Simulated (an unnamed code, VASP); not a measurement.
## NaRuCl3 in two plane-wave programs

One calculation is typed for both programs; each brings its own data sets. How far apart do they land? The cell is generated by rule, not measured, and may not be a known phase. The cell is taken from a series of runs on this material, whose earlier steps may have relaxed, scaled, displaced or heated it; both programs get it as it stands.

Method: plane waves, with VASP 6.6.1 beside it; LDA, in the unnamed code.

The structure was built from a prototype and need not be the compound's stable phase.

## Step 1: The starting structure

The structure is cubic, space group Pm-3m (No. 221). Conventional cell: a = 5.366 Å, b = 5.366 Å, c = 5.366 Å, α = 90.00°, β = 90.00°, γ = 90.00°. Nearest to Na lie 12 Cl at 3.79 Å. Nearest to Ru lie 6 Cl at 2.68 Å. Nearest to Cl lie 2 Ru at 2.68 Å. Farther neighbours and most contacts between anions are not listed.

## Step 2: unnamed code: relaxation of cell and atoms, LDA

The unnamed code runs on its default PAW (the set named soft_2) files.

The relaxed volume is the usual yardstick between codes: in a stiff, nearly cubic crystal its relative difference is about their pressure difference at one cell divided by the bulk modulus.

Input file input.yaml:

```yaml
crystal:
  lattice:
    - [5.3658, 0.0, 0.0]
    - [0.0, 5.3658, 0.0]
    - [0.0, 0.0, 5.3658]
  atoms:
    - { symbol: Na, position: [0.0, 0.0, 0.0] }
    - { symbol: Ru, position: [0.5, 0.5, 0.5] }
    - { symbol: Cl, position: [0.5, 0.5, 0.0] }
    - { symbol: Cl, position: [0.5, 0.0, 0.5] }
    - { symbol: Cl, position: [0.0, 0.5, 0.5] }
kpoints:
  mp_grid: { grid: [4, 4, 4] }
hamiltonian:
  xc: lda
scf:
  occupations: { method: fermi_dirac, width: 0.02 }
relax:
  f_tol: 0.01
  max_steps: 80
  cell: {}
```

Command:

```
dft run input.yaml --threads 4 --pin off --max-ram 9216MiB --backend cpu --events-out ev --progress --plain --runs-dir out
```

Numbers of over 12 decimals in the logs are rounded to 6 here.

Log:

```text
Engine: dft, aarch64-unknown-linux-gnu
Pseudopotentials: kind: paw
Pseudopotential: Na, paw, valence charge 9, recommended cutoff 420 eV (normal), Na.paw
Pseudopotential: Ru, paw, valence charge 16, recommended cutoff 420 eV (normal), Ru.paw
Pseudopotential: Cl, paw, valence charge 7, recommended cutoff 420 eV (normal), Cl.paw
Functional definition: SPW92
  exchange = slater_x
  correlation = pw_c
Crystal: 5 atoms, lattice volume = 154.491 Å³
Basis set: ecut = 420 eV, 2969 PW (Γ)
Bands: 28, of which v1, the nominal top of the filled ones, is band 23 counted from 1 (22 counted from 0)
Symmetry: 48 space group operations
Space group: Pm-3m (ITA 221), of the structure as read, at distance tolerance 5.4e-5 Å
k-points: 10 of 64
Non-local potential: Na, projectors of the file, l = 0: 3, l = 1: 2, l = 2: 1
Non-local potential: Ru, projectors of the file, l = 0: 3, l = 1: 2, l = 2: 2, l = 3: 1
Non-local potential: Cl, projectors of the file, l = 0: 2, l = 1: 2, l = 2: 2
PAW form: soft (Blöchl's): semilocal exchange-correlation on the pseudo side does not see the compensation charge
PAW frozen core: Na, regenerated for the run's functional, and the local potential with it (the file was generated under x = pbe(κ = 0.804, μ = 0.219515), c = pbe(β = 0.066725))
PAW frozen core: Ru, regenerated for the run's functional, and the local potential with it (the file was generated under x = pbe(κ = 0.804, μ = 0.219515), c = pbe(β = 0.066725))
PAW frozen core: Cl, regenerated for the run's functional, and the local potential with it (the file was generated under x = pbe(κ = 0.804, μ = 0.219515), c = pbe(β = 0.066725))
PAW one-centre angular grid: Na, 110 points (default); XC on 64 Gauss nodes
PAW one-centre angular grid: Ru, 590 points (default); XC on 64 Gauss nodes
PAW one-centre angular grid: Cl, 110 points (default); XC on 64 Gauss nodes
Initial density: superposition of atomic densities (neutral atoms: chi_scale 0, normalization atom), corrected by the library's trained network
Initial wavefunctions: pseudopotential atomic-orbital guess
Functional: x = slater, c = lda
SCF iter   1: F=—  HF=-10358.101053 eV  |F-HF|=—  |Δ(HF+E_count)|=         —  Δρ=1.47e-2  dr2=9.87e-2  ethr=1.77e-3  ⟨swp⟩=6.4  Hψ=1139  notcnv=0
preconditioner: auto → LDOS  [metal: Δε(μ)=0.014 eV  Ē_g=7.761 eV  σ=0.020 eV  W_gap=0.17  n_scr=26 (ndim 8)  ℏωp=16.4 eV  f_vac=0.233  D(μ)=18.15/eV (n_scr^D=250)  β→1.0]
SCF iter   2: F=—  HF=-10358.074564 eV  |F-HF|=—  |Δ(HF+E_count)|=   2.65e-2  Δρ=2.97e-3  dr2=6.96e-3  ethr=2.14e-4  ⟨swp⟩=2.0  Hψ=626  notcnv=0  defer=4
SCF iter   3: F=—  HF=-10358.072333 eV  |F-HF|=—  |Δ(HF+E_count)|=   2.23e-3  Δρ=1.11e-3  dr2=1.35e-3  ethr=1.51e-5  ⟨swp⟩=2.1  Hψ=541  notcnv=0  defer=4
SCF iter   4: F=—  HF=-10358.071744 eV  |F-HF|=—  |Δ(HF+E_count)|=   5.90e-4  Δρ=3.71e-4  dr2=2.76e-4  ethr=2.94e-6  ⟨swp⟩=2.0  Hψ=346  notcnv=0  defer=4
SCF iter   5: F=—  HF=-10358.071719 eV  |F-HF|=—  |Δ(HF+E_count)|=   2.47e-5  Δρ=2.34e-4  dr2=1.72e-4  ethr=6.01e-7  ⟨swp⟩=2.3  Hψ=473  notcnv=0  defer=4
SCF iter   6: F=—  HF=-10358.071709 eV  |F-HF|=—  |Δ(HF+E_count)|=   1.01e-5  Δρ=1.85e-4  dr2=1.11e-4  ethr=3.74e-7  ⟨swp⟩=1.0  Hψ=276  notcnv=0  defer=4
SCF iter   7: F=—  HF=-10358.071687 eV  |F-HF|=—  |Δ(HF+E_count)|=   2.14e-5  Δρ=5.41e-5  dr2=8.33e-6  ethr=2.42e-7  ⟨swp⟩=1.9  Hψ=307  notcnv=0  defer=4
SCF iter   8: F=—  HF=-10358.071667 eV  |F-HF|=—  |Δ(HF+E_count)|=   2.06e-5  Δρ=1.46e-5  dr2=4.00e-7  ethr=1.81e-8  ⟨swp⟩=2.5  Hψ=428  notcnv=0  defer=4
SCF iter   9: F=-10358.071667 eV  HF=-10358.071667 eV  |F-HF|=8.24e-9  |Δ(HF+E_count)|=   5.86e-8  Δρ=4.22e-6  dr2=1.50e-8  ethr=2.17e-10  ⟨swp⟩=4.5  Hψ=1022  notcnv=0
SCF 1 converged in 9 iterations: F = -10358.071667 eV  dr2 = 1.50e-8
  greatest PAW one-centre occupation: 1.000 electrons in one spin orbital (limit 2), on the Ru atom at site 1 (counted from 0), in its partial waves of l = 0
relax step   1: F+E_penalty+E_count = -10358.07166663 eV  Δ(F+E_penalty+E_count) = +0.000e0 eV  max|allowed force component| = 4.359e-29 eV/Å  Δτ_max = 0.0000 Å  P = -10.110 GPa  Ω = 154.491 Å³  (9 SCF iters, dr2 threshold 1.00e-7 eV, accepted)
[...]
relax step   4: F+E_penalty+E_count = -10360.32976426 eV  Δ(F+E_penalty+E_count) = -7.160e-2 eV  max|allowed force component| = 1.458e-28 eV/Å  Δτ_max = 0.0000 Å  P = +4.247 GPa  Ω = 98.662 Å³  energy of the carried Pulay correction = +1.510e-3 eV  (8 SCF iters, dr2 threshold 5.00e-7 eV, accepted)
[...]
relax step   5: F+E_penalty+E_count = -10360.39998759 eV  Δ(F+E_penalty+E_count) = -7.022e-2 eV  max|allowed force component| = 3.388e-29 eV/Å  Δτ_max = 0.0000 Å  P = -0.573 GPa  Ω = 105.297 Å³  energy of the carried Pulay correction = +1.296e-3 eV  (8 SCF iters, dr2 threshold 5.00e-7 eV, accepted)
[...]
relax step   6: F+E_penalty+E_count = -10360.40166876 eV  Δ(F+E_penalty+E_count) = -1.681e-3 eV  max|allowed force component| = 3.374e-29 eV/Å  Δτ_max = 0.0000 Å  P = -0.017 GPa  Ω = 104.406 Å³  energy of the carried Pulay correction = +1.324e-3 eV  (6 SCF iters, dr2 threshold 5.00e-7 eV, accepted)
[...]
relax step   7: F+E_penalty+E_count = -10360.39947862 eV  Δ(F+E_penalty+E_count) = +2.190e-3 eV  max|allowed force component| = 1.373e-29 eV/Å  Δτ_max = 0.0000 Å  P = -0.014 GPa  Ω = 104.406 Å³  stress off target by 1.35e-2 GPa  SCF on the basis re-selected at this cell (its energy is not comparable with the rows above)  (8 SCF iters)
basis re-selected at this cell: Δ(F+E_penalty+E_count) = +2.190e-3 eV, ΔP = +0.004 GPa vs the last step (what re-selecting the basis moved, of the pressure what is left beyond the Pulay correction that the steps carried, after the strain that the cell walked since its last selection, with what the two solves' SCF thresholds leave and, on support functions, any second-order correction that the steps lacked; it is no measure of the basis error at this ecutwfc). The dense FFT grid was sized anew with the basis: this SCF ran on 32×32×32 points, the steps before it on 36×36×36, so part of this shift can come from that change (see relax.cell in the input reference). [rest of the remark cut]
SCF converged after 8 iterations
Free energy (F): -10360.399479 eV
Harris-Foulkes:  -10360.399479 eV  (|F-HF|=1.09e-11)
Internal energy: -10360.381695 eV  (E = F + TS)
E sigma→0 (E₀):  -10360.390587 eV
Entropy (-TS):   -0.017784 eV (-3.557 meV/atom)
Fermi energy:    6.703097 eV
--- Per-component energies (eV) ---
  E_band       = -522.371122
  E_kinetic    = 1123.966006
  E_local      = -4483.352714  (includes V_loc(G=0)·N_el)
  E_nonlocal   = 560.887184
  E_hartree    = 1595.433942
  E_xc         = -544.817634
  E_vxc        = -652.135506  (∫ρ·V_xc dr)
  E_paw        = -5463.801660  (= ΣΔE_a)
  E_vpaw       = -262.604021  (= ΣTr[D̂ρ^β])
  E_aug_tail   = 0.000067  (compensation charges beyond the density's cutoff)
  E_ewald      = -3149.980936
  E_core_change = 1.284050  (= ΣΔE_core)
  E_smearing   = -0.017784  (= −TS)
  E_closure    = 0.000000  (closes the sum)
  Σ components = -10360.399479   (vs F -10360.399479, Δ=0.00e0)
--- Forces (eV/Å), atoms counted from 1 ---
  atom   1  Na     0.00000000     0.00000000     0.00000000
  atom   2  Ru     0.00000000     0.00000000    -0.00000000
  atom   3  Cl     0.00000000     0.00000000     0.00000000
  atom   4  Cl     0.00000000     0.00000000     0.00000000
  atom   5  Cl    -0.00000000    -0.00000000    -0.00000000
  max |Σ_I F_I| component: 1.63e-29 eV/Å
--- Stress (GPa, compression-positive) ---
       -0.013512      -0.000000      -0.000000
       -0.000000      -0.013512       0.000000
       -0.000000       0.000000      -0.013512
  P = ⅓ Tr σ = -0.0135 GPa (-0.135 kbar)
--- Relaxed structure (6 steps of the walk, 6 accepted, 1 SCFs on fresh bases) ---
  F+E_penalty+E_count = -10360.39947862 eV   max|allowed force component| = 1.373e-29 eV/Å   (the final SCF, on the basis selected at the relaxed cell)
  cell:  # Å, volume = 104.4061 Å³
    - [4.708782, 0, 0]
    - [0, 4.708782, 0]
    - [0, 0.0, 4.708782]
  atoms:
    - { symbol: Na, position: [0, 0, 0] }
    - { symbol: Ru, position: [0.5, 0.5, 0.5] }
    - { symbol: Cl, position: [0.5, 0.5, 0] }
    - { symbol: Cl, position: [0.5, 0, 0.5] }
    - { symbol: Cl, position: [0, 0.5, 0.5] }
```

The job ended after 9.3 s (4 threads of Arm Neoverse V1, shared host; peak memory 0.44 GiB).

Reading the cycles: dr2 is the Hartree energy of the density residual (eV), the measure of convergence; HF is the Harris–Foulkes estimate of the energy, which meets the free energy F at convergence.

## Step 3: VASP: relaxation of cell and atoms, LDA

The same cell, functional (in two slightly different forms), mesh and smearing now go to VASP, with its own data sets.

Lines of VASP's logs that name or quote its potential files are left out.

Input file INCAR:

```
SYSTEM = NaRuCl3
PREC = Accurate
ENCUT = 600
EDIFF = 1E-6
ISMEAR = -1
SIGMA = 0.02
LREAL = .FALSE.
LASPH = .TRUE.
NELM = 60
ALGO = Normal
ISIF = 3
LWAVE = .FALSE.
LCHARG = .FALSE.
IBRION = 2
NSW = 100
EDIFFG = -0.01
```

Input file POSCAR:

```
NaRuCl3
1.0
    5.3658000000      0.0000000000      0.0000000000
    0.0000000000      5.3658000000      0.0000000000
    0.0000000000      0.0000000000      5.3658000000
Na Ru Cl
1 1 3
Direct
    0.0000000000      0.0000000000      0.0000000000
    0.5000000000      0.5000000000      0.5000000000
    0.5000000000      0.5000000000      0.0000000000
    0.5000000000      0.0000000000      0.5000000000
    0.0000000000      0.5000000000      0.5000000000
```

Input file KPOINTS:

```
Automatic mesh
0
G
  4 4 4
  0 0 0
```

PAW data sets: Na_pv, Ru_pv and Cl (LDA family, release 64).

Command:

```
mpirun -np 1 vasp_std > vasp.out
```

Log:

```text
[banner, memory and clock lines left out]
POSCAR found type information on POSCAR NaRuCl
 POSCAR found :  3 types and       5 ions
 LDA part: xc-table for (Slater(with rela. corr.)+CA(PZ))
 , standard interpolation
 POSCAR, INCAR and KPOINTS ok, starting setup
 FFT: planning ... GRIDC
 FFT: planning ... GRID_SOFT
 FFT: planning ... GRID
 WAVECAR not read
 entering main loop
N       E                     dE             d eps       ncg     rms          rms(c)
DAV:   1     0.404909668057E+03    0.40491E+03   -0.22521E+04   572   0.172E+03
DAV:   2     0.254215859358E+02   -0.37949E+03   -0.37275E+03   549   0.394E+02
DAV:   3    -0.190737370847E+02   -0.44495E+02   -0.43709E+02   646   0.122E+02
DAV:   4    -0.209985327309E+02   -0.19248E+01   -0.18767E+01   540   0.255E+01
DAV:   5    -0.210464511715E+02   -0.47918E-01   -0.47782E-01   613   0.449E+00    0.790E+00
DAV:   6    -0.201808525697E+02    0.86560E+00   -0.48878E+00   512   0.134E+01    0.506E+00
DAV:   7    -0.200447468527E+02    0.13611E+00   -0.67088E-01   511   0.648E+00    0.311E+00
DAV:   8    -0.199932547123E+02    0.51492E-01   -0.72562E-02   549   0.191E+00    0.400E-01
DAV:   9    -0.199906721104E+02    0.25826E-02   -0.51340E-03   614   0.439E-01    0.281E-01
DAV:  10    -0.199892126063E+02    0.14595E-02   -0.40689E-03   515   0.435E-01    0.695E-02
DAV:  11    -0.199891625127E+02    0.50094E-04   -0.20985E-04   576   0.100E-01    0.375E-02
DAV:  12    -0.199891521033E+02    0.10409E-04   -0.69620E-05   604   0.435E-02    0.160E-02
DAV:  13    -0.199891517007E+02    0.40264E-06   -0.45371E-06   565   0.160E-02
   1 F= -.19989152E+02 E0= -.19978849E+02  d E =-.199892E+02
[...]
2 F= -.22121343E+02 E0= -.22112076E+02  d E =-.213219E+01
[...]
3 F= -.22296038E+02 E0= -.22287016E+02  d E =-.230689E+01
[...]
4 F= -.22297246E+02 E0= -.22288098E+02  d E =-.230809E+01
       N       E                     dE             d eps       ncg     rms          rms(c)
DAV:   1    -0.222984369980E+02   -0.11904E-02   -0.25829E-02   523   0.152E+00    0.243E-01
DAV:   2    -0.222973934971E+02    0.10435E-02   -0.43700E-03   517   0.559E-01    0.724E-02
DAV:   3    -0.222972860524E+02    0.10744E-03   -0.28953E-04   510   0.123E-01    0.428E-02
DAV:   4    -0.222972711478E+02    0.14905E-04   -0.86142E-05   567   0.612E-02    0.224E-02
DAV:   5    -0.222972700692E+02    0.10786E-05   -0.32590E-06   448   0.127E-02    0.105E-02
DAV:   6    -0.222972696240E+02    0.44524E-06   -0.93792E-07   343   0.743E-03
   5 F= -.22297270E+02 E0= -.22288147E+02  d E =-.232023E-04
[... lines that VASP prints between these steps are left out, but for these:]
 ZBRENT: extrapolating
 ZBRENT: bracketing found
 ZBRENT: accuracy reached
 reached required accuracy - stopping structural energy minimisation
```

(Continued in part 2 of 2.)

[Lines on the potential files, build, host, timing and source positions are cut from VASP's logs without a mark.]

[Logs are printed without paths, hosts, clocks, repeated set-up lines and the standing remarks that a program may print on its own settings, such as how far it seeks lower states.]

[Hosts, paths, dates, database ids (printed as entryN), source tags and the programs' standing remarks are cut or masked in the printed files.]

[VASP runs that did not converge can be left out without a line of their own.]
